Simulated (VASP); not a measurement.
All values below come from PBEsol GGA, VASP's PBE PAW potentials (set 64) (plane waves; VASP).

Input for VASP

File KPOINTS:
```
Regular mesh
0
gamma
 6 6 4
```

POSCAR:
```
Se
1
    1.7465511365    -3.0251152841     0.0000000000
    1.7465511365     3.0251152841    -0.0000000000
    0.0000000000    -0.0000000000     5.1501854791
Se
3
Direct
  1.0000000000   0.2937278515   0.6666670000
  0.7062721485   0.7062721485   0.0000000000
  0.2937278515   1.0000000000   0.3333330000
```

### INCAR
```
SYSTEM = Se
PREC = Accurate
ENCUT = 480
EDIFF = 1E-7
NELM = 100
ALGO = Normal
LREAL = .FALSE.
LASPH = .TRUE.
ISMEAR = 0
SIGMA = 0.05
GGA = PS
LMAXMIX = 4
LWAVE = .FALSE.
LCHARG = .FALSE.
ISIF = 3
IBRION = 2
NSW = 40
EDIFFG = -0.01
PSTRESS = 200
```

POTCAR, in this order: Se (PBE.64 set). Program: vasp_std.

Output of the run:

### OUTCAR
```
 ion  position               nearest neighbor table
   1  0.000  0.294  0.667-   2 2.47   3 2.47   2 2.75   2 2.75   3 2.75   3 2.75
   2  0.706  0.706  0.000-   3 2.47   1 2.47   1 2.75   3 2.75   3 2.75   1 2.75
   3  0.294  0.000  0.333-   2 2.47   1 2.47   2 2.75   2 2.75   1 2.75   1 2.75
  LATTYP: Found a hexagonal cell.
 ALAT       =     3.4931022537
 C/A-ratio  =     1.4743872653
 Subroutine PRICEL returns:
 Original cell was already a primitive cell.
 Subroutine GETGRP returns: Found  6 space group operations
The static configuration has the point symmetry C_2 .
 The point group associated with its full space group is D_3 .
The dynamic configuration has the point symmetry C_2 .
 Subroutine INISYM returns: Found  6 space group operations
 Subroutine IBZKPT returns following result:
 Found     24 irreducible k-points:

 Following reciprocal coordinates:
            Coordinates               Weight
  0.000000  0.000000  0.000000      1.000000
  0.166667  0.000000  0.000000      6.000000
  0.333333  0.000000  0.000000      6.000000
  0.500000  0.000000  0.000000      3.000000
  0.166667  0.166667  0.000000      6.000000
  0.333333  0.166667  0.000000     12.000000
  0.333333  0.333333  0.000000      2.000000
  0.000000  0.000000  0.250000      2.000000
  0.166667  0.000000  0.250000      6.000000
  0.000000  0.166667  0.250000      6.000000
  0.333333  0.000000  0.250000      6.000000
  0.000000  0.333333  0.250000      6.000000
  0.500000  0.000000  0.250000      6.000000
  0.166667  0.166667  0.250000     12.000000
  0.333333  0.166667  0.250000     12.000000
 -0.166667  0.500000  0.250000     12.000000
  0.333333  0.333333  0.250000      4.000000
  0.000000  0.000000  0.500000      1.000000
  0.166667  0.000000  0.500000      6.000000
  0.333333  0.000000  0.500000      6.000000
  0.500000  0.000000  0.500000      3.000000
  0.166667  0.166667  0.500000      6.000000
  0.333333  0.166667  0.500000     12.000000
  0.333333  0.333333  0.500000      2.000000
   k-points           NKPTS =     24   k-points in BZ     NKDIM =     24   number of bands    NBANDS=     13
   number of dos      NEDOS =    301   number of ions     NIONS =      3
   total plane-waves  NPLWV =  31360
   dimension x,y,z NGX =    28 NGY =   28 NGZ =   40
   dimension x,y,z NGXF=    56 NGYF=   56 NGZF=   80
   ions per type =               3
   PREC   = accura    normal or accurate (medium, high low for compatibility)
   ISTART =      0    job   : 0-new  1-cont  2-samecut
   ICHARG =      2    charge: 1-file 2-atom 10-const
   ISPIN  =      1    spin polarized calculation?
   LNONCOLLINEAR =      F non collinear calculations
   LSORBIT =      F    spin-orbit coupling
   INIWAV =      1    electr: 0-lowe 1-rand  2-diag
   ENCUT  =  480.0 eV  35.28 Ry    5.94 a.u.   6.24  6.24  9.20*2*pi/ulx,y,z
   NELM   =    100;   NELMIN=  2; NELMDL= -5     # of ELM steps
   EDIFF  = 0.1E-06   stopping-criterion for ELM
   LREAL  =      F    real-space projection
   NLSPLINE    = F    spline interpolate recip. space projectors
   LMAXMIX     =    4 max onsite mixed and CHGCAR
   VOSKOWN=      0    Vosko Wilk Nusair interpolation
   EDIFFG = -.1E-01   stopping-criterion for IOM
   NSW    =     40    number of steps for IOM
   NBLOCK =      1;   KBLOCK =     40    inner block; outer block
   IBRION =      2    ionic relax: 0-MD 1-quasi-New 2-CG
   NFREE  =      1    steps in history (QN), initial steepest desc. (CG)
   ISIF   =      3    stress and relaxation
   ISYM   =      2    0-nonsym 1-usesym 2-fastsym
   TEIN   =    0.0    initial temperature
   TEBEG  =    0.0;   TEEND  =   0.0 temperature during run
   SMASS  =  -3.00    Nose mass-parameter (am)
   PSTRESS=  200.0 pullay stress
   NELECT =      18.0000    total number of electrons
...
```

File OSZICAR:
```
       N       E                     dE             d eps       ncg     rms          rms(c)
DAV:   1     0.813287536925E+02    0.81329E+02   -0.77117E+03   624   0.114E+03
DAV:   2    -0.587511581114E+01   -0.87204E+02   -0.83316E+02   881   0.183E+02
DAV:   3    -0.107559996138E+02   -0.48809E+01   -0.47951E+01   774   0.480E+01
DAV:   4    -0.107946401202E+02   -0.38641E-01   -0.38612E-01   689   0.491E+00
DAV:   5    -0.107948928975E+02   -0.25278E-03   -0.25277E-03   739   0.359E-01    0.985E+00
DAV:   6    -0.107737798167E+02    0.21113E-01   -0.10884E-02   694   0.761E-01    0.596E+00
DAV:   7    -0.107656158687E+02    0.81639E-02   -0.20214E-02   674   0.104E+00    0.111E-01
DAV:   8    -0.107653646731E+02    0.25120E-03   -0.18744E-03   674   0.337E-01    0.686E-02
DAV:   9    -0.107653710380E+02   -0.63649E-05   -0.92863E-05   764   0.663E-02    0.255E-02
DAV:  10    -0.107653730002E+02   -0.19623E-05   -0.19635E-06   674   0.124E-02    0.449E-03
DAV:  11    -0.107653728731E+02    0.12717E-06   -0.91230E-07   692   0.753E-03    0.234E-03
DAV:  12    -0.107653727704E+02    0.10270E-06   -0.11122E-07   377   0.270E-03    0.644E-04
DAV:  13    -0.107653727016E+02    0.68739E-07   -0.32352E-08   337   0.135E-03
   1 F= -.39718424E+01 E0= -.39715687E+01  d E =-.397184E+01
```

### OUTCAR
```
------------------------ aborting loop because EDIFF is reached ----------------------------------------
  FORCE on cell =-STRESS in cart. coord.  units (eV):
  Direction    XX          YY          ZZ          XY          YZ          ZX
  --------------------------------------------------------------------------------------
  Total        6.7905132      6.7905131      6.7991613      0.0000000     -0.0000000      0.0000000
  in kB      199.9111795    199.9111765    200.1657763      0.0000000     -0.0000000      0.0000000
  external PRESSURE =      -0.0039559 kB  Pullay stress =     200.0000000 kB
  volume of cell :       54.42
      direct lattice vectors                 reciprocal lattice vectors
     1.746551136 -3.025115284  0.000000000     0.286278477 -0.165282957  0.000000000
     1.746551136  3.025115284  0.000000000     0.286278477  0.165282957  0.000000000
     0.000000000  0.000000000  5.150185479     0.000000000  0.000000000  0.194167764
 POSITION                                       TOTAL-FORCE (eV/Angst)
 -----------------------------------------------------------------------------------
      0.51301      0.88856      3.43346        -0.003367     -0.005833      0.000000
      2.46708      0.00000      0.00000         0.006735      0.000000      0.000000
      0.51301     -0.88856      1.71673        -0.003367      0.005833     -0.000000
 -----------------------------------------------------------------------------------
    total drift:                               -0.000240     -0.000420      0.000013
  FREE ENERGIE OF THE ION-ELECTRON SYSTEM (eV)
  ---------------------------------------------------
  free  energy   TOTEN  =       -10.7653727016 eV

  energy  without entropy=      -10.7648252791  energy(sigma->0) =      -10.76509899
  enthalpy is  TOTEN    =        -3.9718424373 eV   P V=        6.7935302643

 reached required accuracy - stopping structural energy minimisation
```
(Selected blocks of OUTCAR.)

The relaxation has no dispersion term. Under this pressure the chains are no longer far apart: atoms of neighbouring chains are 2.75 Å from each other, against 2.47 Å for the bonds within a chain.

The compound is Se in the trig structure. It was relaxed first under an external pressure of 20 GPa. Real selenium has left the trigonal phase at this pressure, so the cell is a hypothetical one, held in the trigonal structure by its symmetry. The k-mesh is coarse (spacing up to 0.35 per Å, 2π included), so the numbers may not be converged in it.
